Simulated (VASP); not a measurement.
```xyz
2
Lattice="1.3584 -2.4583 0.0000 1.3584 2.4583 0.0000 0.0000 0.0000 4.3409" Properties=species:S:1:pos:R:3 pbc="T T T"
Re     1.3584     0.8194     1.0852
Re     1.4104    -0.8194     3.2556
```

The base run (VASP): PBE GGA, plane waves, VASP's PBE PAW potentials (set 64). Run with 400 eV cut-off, 14×14×8 Γ-centred mesh, first-order Methfessel-Paxton smearing of 0.10 eV, potentials Re.

One setting is varied; ΔE counts from the most expensive setting. The base run took about 50 core-seconds. The timings are rough (shared machines, no repeats); factors under 2 mean little.

Pressures at a finite cut-off, here 400 eV, hold a Pulay part, which wasn't tested here.

```tsv
setting	cost over the base run	electronic steps	ΔE (meV/atom)	pressure (GPa)
KGAMMA = .TRUE., KSPACING = 0.8, KPOINTS file removed	about 1/10	11	71.6	12.84
KGAMMA = .TRUE., KSPACING = 0.5, KPOINTS file removed	about 1/8	12	-23.2	13.13
KGAMMA = .TRUE., KSPACING = 0.35, KPOINTS file removed	about 1/5	11	-2.8	12.86
KGAMMA = .TRUE., KSPACING = 0.3, KPOINTS file removed	about 1/4	11	1.5	12.97
KGAMMA = .TRUE., KSPACING = 0.25, KPOINTS file removed	within a factor of 2	11	2.9	12.64
base run	reference	11	0.0	12.72
```

Left out are runs that failed, have no time on record or changed the cell.

The compound is Re in the hcp structure. The cell was not relaxed at this level, it is distorted from the ideal structure.
